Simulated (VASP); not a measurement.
**VASP 6.6.1 run: CsI**

INCAR

```
LCHARG = .FALSE.
LASPH = .TRUE.
ISIF = 2
NSW = 0
NBANDS = 15
EDIFF = 1E-7
ISMEAR = -1
LREAL = .FALSE.
LWAVE = .FALSE.
GGA = PE
SIGMA = 0.02
ENCUT = 520
NELM = 61
IBRION = -1
PREC = Accurate
ICHARG = 1
```

KPOINTS

```
KPOINTS created by Atomic Simulation Environment
0
Gamma
6 6 6
0 0 0
```

POSCAR

```
Cs I
 1.0000000000000000
     0.0000000000000000    4.0368702800999996    4.0368702800999996
     4.0368702800999996    0.0000000000000000    4.0368702800999996
     4.0368702800999996    4.0368702800999996    0.0000000000000000
 Cs  I
   1   1
Cartesian
  0.0000000000000000  0.0000000000000000  0.0000000000000000
  4.0368702800999996  4.0368702800999996  4.0368702800999996
```

The recommended PBE PAW datasets give the neutral cell 16 valence electrons.

Command

```
mpirun -np 1 vasp_std
```

Question: How does this run end, and what does it give?

Answer: It converged. Results: gap between bands v and c on the k mesh 3.70 eV; least direct gap on the k mesh 3.70 eV; pressure -0.5 GPa. Band v is the last that the valence electrons fill when counted band by band, and c is the next.

OSZICAR

```
N       E                     dE             d eps       ncg     rms          rms(c)
DAV:   1     0.947357241563E+02    0.94736E+02   -0.57627E+03   480   0.844E+02
DAV:   2     0.463795547177E+01   -0.90098E+02   -0.82385E+02   658   0.137E+02
DAV:   3    -0.548072010565E+01   -0.10119E+02   -0.10079E+02   627   0.513E+01
DAV:   4    -0.566081313632E+01   -0.18009E+00   -0.18007E+00   609   0.824E+00
DAV:   5    -0.566326888079E+01   -0.24557E-02   -0.24557E-02   649   0.966E-01    0.160E+00
DAV:   6    -0.549435460499E+01    0.16891E+00   -0.18050E-01   564   0.163E+00    0.115E+00
DAV:   7    -0.547395877820E+01    0.20396E-01   -0.14657E-01   606   0.149E+00    0.698E-01
DAV:   8    -0.548845442638E+01   -0.14496E-01   -0.16472E-02   480   0.659E-01    0.107E-01
DAV:   9    -0.548927104807E+01   -0.81662E-03   -0.20645E-03   613   0.197E-01    0.638E-02
DAV:  10    -0.548953336161E+01   -0.26231E-03   -0.38241E-04   480   0.113E-01    0.458E-02
DAV:  11    -0.548953102676E+01    0.23349E-05   -0.40008E-05   599   0.276E-02    0.471E-03
DAV:  12    -0.548954260264E+01   -0.11576E-04   -0.15604E-05   487   0.230E-02    0.245E-03
DAV:  13    -0.548954284020E+01   -0.23756E-06   -0.28562E-07   619   0.327E-03    0.103E-03
DAV:  14    -0.548954302593E+01   -0.18573E-06   -0.26408E-07   479   0.291E-03    0.223E-04
DAV:  15    -0.548954302529E+01    0.64460E-09   -0.51825E-09   345   0.463E-04
   1 F= -.54895430E+01 E0= -.54895430E+01  d E =-.842164E-11
```

One setting is odd (density file missing or never updated), but here it hardly changes the result.

On sound settings PBE gives a gap of 3.70 eV on its mesh and a pressure of -0.5 GPa for the intended cell. This run's energy (σ→0) differs from it by 0 meV an atom.

Time and hardware: the VASP run behind this (2 atoms in its input) took 36 s of wall time on one MPI rank of Intel Xeon Platinum 8488C. The host was shared with other jobs.
